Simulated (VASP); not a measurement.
# LaGe3Ir: structure and properties in VASP, part 4 of 5

Wanted: the relaxed cell of LaGe3Ir and its properties. The start is a computed cell from the Materials Project.

VASP 6.6.1; rev-vdW-DF2; plane waves and PAW (La, Ge_d, Ir).

So far. Step 4 (Band structure (rev-vdW-DF2)): There is no gap at this level. Step 5 (Density of states (rev-vdW-DF2)): The finer mesh and the other smearing move the Fermi level by +0.03 eV from the 7×7×7 run, a small shift, which tests the Fermi level alone. Of the states within 0.3 eV of the Fermi level, the largest shares in the PAW spheres are Ir d 20 %, Ge p 20 % and La d 7 %. The rest lies in smaller channels or between the spheres. The relaxed cell has a = 4.450, c = 10.096 Å (conventional setting).

### 6. Zone-centre phonons (rev-vdW-DF2)

Zone-centre modes test whether the atoms sit at a minimum within this cell. IBRION = 6 takes the force constants from differences of forces between displaced cells, so the forces must be tight.

Contents of INCAR:

```
SYSTEM = LaGe3Ir
PREC = Accurate
ENCUT = 410
EDIFF = 1E-08
NELM = 100
ISMEAR = 1
SIGMA = 0.2
LREAL = .FALSE.
ALGO = Normal
GGA = MK
AGGAC = 0
LUSE_VDW = .TRUE.
PARAM1 = 0.1234
PARAM2 = 0.711357
ZAB_VDW = -1.8867
LASPH = .TRUE.
NBANDS = 38
LORBIT = 11
LWAVE = .FALSE.
LCHARG = .FALSE.
KPAR = 4
IBRION = 6
NFREE = 2
POTIM = 0.015
ISIF = 2
NSW = 1
```

Contents of POSCAR:

```
LaGe3Ir
1.0
    0.0000000000     -4.4496803718      0.0000000000
   -4.4496803718      0.0000000000      0.0000000000
    2.2248401859     -2.2248401859     -5.0478798810
La Ge Ir
1 3 1
Direct
    0.5794644709      0.4205355291      0.8410710582
    0.3431712887      0.1568287113      0.3136574225
    0.8431712887      0.6568287113      0.3136574225
    0.9994738649      0.0005261351      0.0010522703
    0.2377565768      0.7622434232      0.5244868464
```

Contents of KPOINTS:

```
Automatic mesh
0
Gamma
8 8 8
0 0 0
```

PAW data sets: La, Ge_d and Ir (PBE family, release 64).

Launch:

```console
> mpirun -np 4 vasp_std
```

Output:

```text
[... set-up lines as in an earlier step ...]
 entering main loop
       N       E                     dE             d eps       ncg     rms          rms(c)
DAV:   1     0.607810702809E+03    0.60781E+03   -0.24000E+04  5044   0.345E+03
DAV:   2     0.127480747142E+03   -0.48033E+03   -0.44457E+03  4588   0.758E+02
DAV:   3    -0.236504655615E+01   -0.12985E+03   -0.12175E+03  4896   0.246E+02
DAV:   4    -0.180155559997E+02   -0.15651E+02   -0.14930E+02  7014   0.820E+01
DAV:   5    -0.188211207183E+02   -0.80556E+00   -0.80082E+00  7444   0.184E+01    0.125E+01
DAV:   6    -0.184850780816E+02    0.33604E+00   -0.98609E+00  8040   0.198E+01    0.425E+00
DAV:   7    -0.181503272921E+02    0.33475E+00   -0.35396E+00  6762   0.111E+01    0.360E+00
DAV:   8    -0.181103340716E+02    0.39993E-01   -0.39771E-01  6722   0.471E+00    0.803E-01
DAV:   9    -0.181014385442E+02    0.88955E-02   -0.15946E-01  6728   0.302E+00    0.366E-01
DAV:  10    -0.181001308249E+02    0.13077E-02   -0.16314E-02  7044   0.960E-01    0.105E-01
DAV:  11    -0.181002369141E+02   -0.10609E-03   -0.23874E-03  7062   0.276E-01    0.402E-02
DAV:  12    -0.181002373233E+02   -0.40919E-06   -0.19535E-04  8112   0.116E-01    0.125E-02
DAV:  13    -0.181002413493E+02   -0.40260E-05   -0.23648E-05  6608   0.520E-02    0.559E-03
DAV:  14    -0.181002406792E+02    0.67005E-06   -0.20517E-06  7376   0.175E-02    0.256E-03
DAV:  15    -0.181002405187E+02    0.16054E-06   -0.80709E-07  7378   0.102E-02    0.626E-04
DAV:  16    -0.181002405669E+02   -0.48267E-07   -0.15104E-07  6686   0.516E-03    0.394E-04
DAV:  17    -0.181002405421E+02    0.24824E-07   -0.18719E-08  4092   0.119E-03    0.157E-04
DAV:  18    -0.181002405257E+02    0.16373E-07   -0.55481E-09  3544   0.850E-04    0.821E-05
DAV:  19    -0.181002405239E+02    0.18426E-08   -0.20827E-09  3250   0.593E-04
   1 F= -.18100241E+02 E0= -.18100967E+02  d E =0.218069E-02
 Found     9 degrees of freedom:
 Finite differences POTIM= 0.01500 DOF=   9
 bond charge predicted
       N       E                     dE             d eps       ncg     rms          rms(c)
DAV:   1    -0.180968282254E+02    0.34123E-02   -0.47368E-01 13328   0.245E+00    0.152E-01
DAV:   2    -0.180995746288E+02   -0.27464E-02   -0.30576E-02 15480   0.833E-01    0.739E-02
DAV:   3    -0.180997031048E+02   -0.12848E-03   -0.14457E-03 19764   0.186E-01    0.586E-02
DAV:   4    -0.180997316410E+02   -0.28536E-04   -0.35026E-04 16624   0.823E-02    0.129E-02
DAV:   5    -0.180997372452E+02   -0.56042E-05   -0.73023E-05 17410   0.440E-02    0.103E-02
DAV:   6    -0.180997390708E+02   -0.18256E-05   -0.32214E-05 16648   0.210E-02    0.340E-03
DAV:   7    -0.180997386940E+02    0.37672E-06   -0.38203E-06 16322   0.983E-03    0.132E-03
DAV:   8    -0.180997387065E+02   -0.12438E-07   -0.29029E-07 15620   0.294E-03    0.693E-04
DAV:   9    -0.180997387003E+02    0.61882E-08   -0.49503E-08 14988   0.136E-03
   2 F= -.18099739E+02 E0= -.18100467E+02  d E =0.218472E-02
[... from here on, the cycles between the ionic steps are left out ...]
   3 F= -.18099734E+02 E0= -.18100463E+02  d E =0.218475E-02
   4 F= -.18099821E+02 E0= -.18100583E+02  d E =0.228642E-02
   5 F= -.18099340E+02 E0= -.18100023E+02  d E =0.204844E-02
   6 F= -.18098709E+02 E0= -.18099436E+02  d E =0.218155E-02
   7 F= -.18098730E+02 E0= -.18099457E+02  d E =0.218154E-02
   8 F= -.18099808E+02 E0= -.18100533E+02  d E =0.217593E-02
   9 F= -.18099788E+02 E0= -.18100514E+02  d E =0.217592E-02
  10 F= -.18098931E+02 E0= -.18099615E+02  d E =0.205267E-02
  11 F= -.18099807E+02 E0= -.18100583E+02  d E =0.233059E-02
  12 F= -.18099599E+02 E0= -.18100329E+02  d E =0.218962E-02
  13 F= -.18099599E+02 E0= -.18100329E+02  d E =0.218959E-02
  14 F= -.18098909E+02 E0= -.18099665E+02  d E =0.227025E-02
  15 F= -.18098695E+02 E0= -.18099388E+02  d E =0.207909E-02
  16 F= -.18098893E+02 E0= -.18099620E+02  d E =0.218105E-02
  17 F= -.18098892E+02 E0= -.18099619E+02  d E =0.218105E-02
  18 F= -.18098893E+02 E0= -.18099639E+02  d E =0.223923E-02
 Finite differences progress:
  Degree of freedom:   9/  9
  Displacement:        1/  2
  Total:              17/ 18
 bond charge predicted
       N       E                     dE             d eps       ncg     rms          rms(c)
DAV:   1    -0.180902919813E+02    0.86010E-02   -0.39010E+00  5092   0.538E+00    0.236E-01
DAV:   2    -0.180984520224E+02   -0.81600E-02   -0.87202E-02  6518   0.212E+00    0.207E-01
DAV:   3    -0.180983008784E+02    0.15114E-03   -0.32086E-03  6094   0.277E-01    0.153E-01
DAV:   4    -0.180979064729E+02    0.39441E-03   -0.75990E-04  7360   0.210E-01    0.616E-02
DAV:   5    -0.180978690062E+02    0.37467E-04   -0.22874E-04  6998   0.890E-02    0.137E-02
DAV:   6    -0.180978669528E+02    0.20533E-05   -0.29810E-05  6664   0.717E-02    0.849E-03
DAV:   7    -0.180978674701E+02   -0.51727E-06   -0.34115E-06  7416   0.148E-02    0.388E-03
DAV:   8    -0.180978674581E+02    0.12004E-07   -0.79800E-07  6910   0.712E-03    0.168E-03
DAV:   9    -0.180978674607E+02   -0.25939E-08   -0.18287E-07  5094   0.363E-03    0.422E-04
DAV:  10    -0.180978674799E+02   -0.19238E-07   -0.42725E-08  5368   0.180E-03    0.194E-04
DAV:  11    -0.180978674780E+02    0.19627E-08   -0.52661E-09  3264   0.119E-03
  19 F= -.18097867E+02 E0= -.18098570E+02  d E =0.210655E-02
 Finite differences progress:
  Degree of freedom:   9/  9
  Displacement:        2/  2
  Total:              18/ 18
```

The job ended after 37 min (4 MPI ranks of Intel Xeon Platinum 8259CL at 2.50GHz (Skylake/Cascade Lake), shared host; peak memory 3.2 GiB).

Parts of OUTCAR (step 6):

```text
   k-points           NKPTS =     59   k-points in BZ     NKDIM =     59   number of bands    NBANDS=     38

   NELECT =      62.0000    total number of electrons

 E-fermi :   8.2316

 k-point     1 :       0.0000    0.0000    0.0000
  band No.  band energies     occupation
    ...
     28       5.5990      2.00000
     29       6.7803      2.00000
     30       6.7803      2.00000
     31       8.1745      1.46165
     32       8.1745      1.46165
     33       9.4389     -0.00000
     34       9.5438     -0.00000
     35      10.0704     -0.00000
     36      10.0845     -0.00000
     37      10.0845     -0.00000
    ...

Total vdW correction in eV:      9.3628641

  Total       -0.1593208     -0.1593208      0.2912265      0.0000000      0.0000000      0.0000000
  in kB       -2.5539736     -2.5539736      4.6684723      0.0000000      0.0000000      0.0000000
  external PRESSURE =      -0.1464916 kB  Pullay stress =       0.0000000 kB

 POSITION                                       TOTAL-FORCE (eV/Angst)
 -----------------------------------------------------------------------------------
      0.00000     -4.44968     -4.24563        -0.000000      0.000000      0.003107
     -0.00000     -2.22484     -1.58330        -0.000000      0.000000     -0.081719
     -2.22484     -4.44968     -1.58330        -0.000000      0.000000     -0.081719
      0.00000     -4.44968     -0.00531         0.000000     -0.000000     -0.124314
     -2.22484     -2.22484     -2.66255         0.000000     -0.000000      0.284644
 -----------------------------------------------------------------------------------
    total drift:                                0.000489     -0.000487     -0.001227

  FREE ENERGIE OF THE ION-ELECTRON SYSTEM (eV)
  ---------------------------------------------------
  free  energy   TOTEN  =       -18.0978674780 eV

  energy  without entropy=      -18.0999740253  energy(sigma->0) =      -18.09856966

Total vdW correction in eV:      9.3628623

 Eigenvectors and eigenvalues of the dynamical matrix
 ----------------------------------------------------

   1 f  =    7.573684 THz    47.586860 2PiTHz  252.630908 cm-1    31.322226 meV
             X         Y         Z           dx          dy          dz
      0.000000 -4.449680 -4.245626     0.022466    0.020680    0.000000
     -0.000000 -2.224840 -1.583305    -0.650188    0.090772   -0.000000
     -2.224840 -4.449680 -1.583305     0.098613   -0.598489   -0.000000
      0.000000 -4.449680 -0.005312    -0.014549   -0.013393    0.000000
     -2.224840 -2.224840 -2.647547     0.328856    0.302708    0.000000

   2 f  =    7.573684 THz    47.586860 2PiTHz  252.630908 cm-1    31.322226 meV
             X         Y         Z           dx          dy          dz
      0.000000 -4.449680 -4.245626     0.020680   -0.022466   -0.000000
     -0.000000 -2.224840 -1.583305    -0.598489   -0.098613   -0.000000
     -2.224840 -4.449680 -1.583305     0.090772    0.650188    0.000000
      0.000000 -4.449680 -0.005312    -0.013393    0.014549   -0.000000
     -2.224840 -2.224840 -2.647547     0.302708   -0.328856    0.000000

   3 f  =    7.368300 THz    46.296395 2PiTHz  245.780037 cm-1    30.472827 meV
             X         Y         Z           dx          dy          dz
      0.000000 -4.449680 -4.245626    -0.000000    0.000000   -0.083962
     -0.000000 -2.224840 -1.583305     0.000000    0.000000    0.180583
     -2.224840 -4.449680 -1.583305    -0.000000   -0.000000    0.180583
      0.000000 -4.449680 -0.005312     0.000000   -0.000000   -0.880273
     -2.224840 -2.224840 -2.647547    -0.000000    0.000000    0.390960

   4 f  =    6.141929 THz    38.590881 2PiTHz  204.872713 cm-1    25.400968 meV
             X         Y         Z           dx          dy          dz
      0.000000 -4.449680 -4.245626    -0.000000    0.000000   -0.247001
     -0.000000 -2.224840 -1.583305     0.000000    0.000000    0.577937
     -2.224840 -4.449680 -1.583305    -0.000000   -0.000000    0.577937
[...]
X         Y         Z           dx          dy          dz
      0.000000 -4.449680 -4.245626     0.249224    0.308268    0.000000
     -0.000000 -2.224840 -1.583305     0.033279   -0.632424   -0.000000
     -2.224840 -4.449680 -1.583305    -0.511291    0.041163   -0.000000
      0.000000 -4.449680 -0.005312    -0.181567   -0.224583   -0.000000
     -2.224840 -2.224840 -2.647547     0.194057    0.240032   -0.000000

   9 f  =    3.375544 THz    21.209165 2PiTHz  112.596011 cm-1    13.960120 meV
             X         Y         Z           dx          dy          dz
      0.000000 -4.449680 -4.245626     0.308268   -0.249224    0.000000
     -0.000000 -2.224840 -1.583305     0.041163    0.511291   -0.000000
     -2.224840 -4.449680 -1.583305    -0.632424   -0.033279   -0.000000
      0.000000 -4.449680 -0.005312    -0.224583    0.181567   -0.000000
     -2.224840 -2.224840 -2.647547     0.240032   -0.194057   -0.000000

  10 f  =    3.346939 THz    21.029439 2PiTHz  111.641871 cm-1    13.841822 meV
             X         Y         Z           dx          dy          dz
      0.000000 -4.449680 -4.245626     0.000000    0.000000   -0.824745
     -0.000000 -2.224840 -1.583305     0.000000   -0.000000    0.029959
     -2.224840 -4.449680 -1.583305    -0.000000    0.000000    0.029959
      0.000000 -4.449680 -0.005312    -0.000000   -0.000000    0.302365
     -2.224840 -2.224840 -2.647547     0.000000    0.000000    0.476000

  11 f  =    2.734462 THz    17.181130 2PiTHz   91.211827 cm-1    11.308820 meV
             X         Y         Z           dx          dy          dz
      0.000000 -4.449680 -4.245626     0.036041    0.703342    0.000000
     -0.000000 -2.224840 -1.583305    -0.014396    0.004048   -0.000000
     -2.224840 -4.449680 -1.583305     0.000207   -0.280934   -0.000000
      0.000000 -4.449680 -0.005312     0.013782    0.268950   -0.000000
     -2.224840 -2.224840 -2.647547    -0.030377   -0.592804   -0.000000

  12 f  =    2.734462 THz    17.181130 2PiTHz   91.211827 cm-1    11.308820 meV
             X         Y         Z           dx          dy          dz
      0.000000 -4.449680 -4.245626    -0.703342    0.036041   -0.000000
     -0.000000 -2.224840 -1.583305     0.280934    0.000207    0.000000
     -2.224840 -4.449680 -1.583305    -0.004048   -0.014396   -0.000000
      0.000000 -4.449680 -0.005312    -0.268950    0.013782    0.000000
     -2.224840 -2.224840 -2.647547     0.592804   -0.030377    0.000000

  13 f/i=    0.002331 THz     0.014646 2PiTHz    0.077755 cm-1     0.009640 meV
             X         Y         Z           dx          dy          dz
      0.000000 -4.449680 -4.245626    -0.024899   -0.502023   -0.000000
     -0.000000 -2.224840 -1.583305    -0.018016   -0.363511   -0.000000
     -2.224840 -4.449680 -1.583305    -0.018029   -0.363236   -0.000000
      0.000000 -4.449680 -0.005312    -0.018035   -0.363622   -0.000000
     -2.224840 -2.224840 -2.647547    -0.029310   -0.590947   -0.000000

  14 f/i=    0.002331 THz     0.014646 2PiTHz    0.077755 cm-1     0.009640 meV
             X         Y         Z           dx          dy          dz
      0.000000 -4.449680 -4.245626     0.502023   -0.024899    0.000000
     -0.000000 -2.224840 -1.583305     0.363236   -0.018029    0.000000
     -2.224840 -4.449680 -1.583305     0.363511   -0.018016    0.000000
      0.000000 -4.449680 -0.005312     0.363622   -0.018035    0.000000
     -2.224840 -2.224840 -2.647547     0.590947   -0.029310    0.000000

  15 f/i=    0.006245 THz     0.039241 2PiTHz    0.208326 cm-1     0.025829 meV
             X         Y         Z           dx          dy          dz
      0.000000 -4.449680 -4.245626     0.000000   -0.000000   -0.501734
     -0.000000 -2.224840 -1.583305     0.000000   -0.000000   -0.363980
     -2.224840 -4.449680 -1.583305     0.000000   -0.000000   -0.363980
      0.000000 -4.449680 -0.005312     0.000000   -0.000000   -0.364421
     -2.224840 -2.224840 -2.647547     0.000000   -0.000000   -0.592028

 ELASTIC MODULI CONTR FROM IONIC RELAXATION (kBar)
 Direction    XX          YY          ZZ          XY          YZ          ZX
 --------------------------------------------------------------------------------
 XX        -210.8016    -30.6102     36.5451      0.0000      0.0000     -0.0000
 YY         -30.6102   -210.8016     36.5451      0.0000      0.0000     -0.0000
 ZZ          36.5451     36.5451   -517.0476      0.0000     -0.0000     -0.0000
 XY           0.0000      0.0000      0.0000      0.0000      0.0000      0.0000
 YZ           0.0000      0.0000     -0.0000      0.0000   -212.7236     -0.0000
 ZX          -0.0000     -0.0000     -0.0000      0.0000     -0.0000   -212.7236
 --------------------------------------------------------------------------------

[... 6 parts as in an earlier step ...]

[... 10 further parts left out ...]
```

CONTCAR:

```
LaGe3Ir
   1.00000000000000
     0.0000000000000000   -4.4496803718000004    0.0000000000000000
    -4.4496803718000004    0.0000000000000000    0.0000000000000000
     2.2248401859000002   -2.2248401859000002   -5.0478798810000001
  La              Ge              Ir
     1     3     1
Direct
     0.5794644708999996    0.4205355291000004    0.8410710582000007
     0.3431712886999989    0.1568287113000011    0.3136574225000004
     0.8431712886999989    0.6568287113000011    0.3136574225000004
     0.9994738648999970    0.0005261351000030    0.0010522703000007
     0.2362708045199945    0.7637291954800056    0.5274583909600181
```

The last energy, forces, stress and levels in OUTCAR belong to the last displaced cell, not to the cell of POSCAR.

This step gave:

* bands: 38
* irreducible k points: 59
* pressure of the cell: 0.04100 GPa
* largest force of the cell: 0.03274 eV/Å

Modes at Γ, with each element's share of the kinetic energy:

```csv
mode,frequency (cm⁻¹),symmetry,La %,Ge %,Ir %
1,-0.2,acoustic,25,40,35
2,-0.1,acoustic,25,40,35
3,-0.1,acoustic,25,40,35
4,91.2,E,50,15,35
5,91.2,E,50,15,35
6,111.6,A1,68,9,23
7,112.6,E,16,75,10
8,112.6,E,16,75,10
9,161.9,B,0,100,0
10,166.4,E,9,90,0
11,166.4,E,9,90,0
12,204.9,A1,6,67,27
13,245.8,A1,1,84,15
14,252.6,E,0,80,20
15,252.6,E,0,80,20
```

Displacements in mode 5 (91.2 cm⁻¹), the largest set to 1:
```
La1  0.05  1.00  0.00
Ge2 -0.03  0.01  0.00
Ge3  0.00 -0.55  0.00
Ge4  0.03  0.53  0.00
Ir5 -0.04 -0.72  0.00
```

Displacements in mode 6 (111.6 cm⁻¹), the largest set to 1:
```
La1  0.00  0.00 -1.00
Ge2  0.00  0.00  0.05
Ge3  0.00  0.00  0.05
Ge4  0.00  0.00  0.51
Ir5  0.00  0.00  0.49
```

The three acoustic modes lie within 0.2 cm⁻¹ of zero, and all others are real. By the characters of their eigenvectors the optical modes sort into (cm⁻¹) Raman active: E 91, A1 112, E 113, B 162, E 166, A1 205, A1 246, E 253; infrared active: E 91, A1 112, E 113, E 166, A1 205, A1 246, E 253. B labels carry no number here, since it depends on the setting of the axes.

[end of part 4 of 5]

[Lines on the potential files, build, host, timing and source positions are cut from VASP's logs without a mark.]

[Logs are printed without paths, hosts, clocks, repeated set-up lines and the standing remarks that a program may print on its own settings, such as how far it seeks lower states.]

[Hosts, paths, dates, database ids (printed as entryN), source tags and the programs' standing remarks are cut or masked in the printed files.]

[A measured line is paired with the nearest computed mode of its activity, which favours agreement.]

[In band tables of VASP the shares of atoms and orbitals are scaled to a sum of 1 inside the atoms' spheres.]
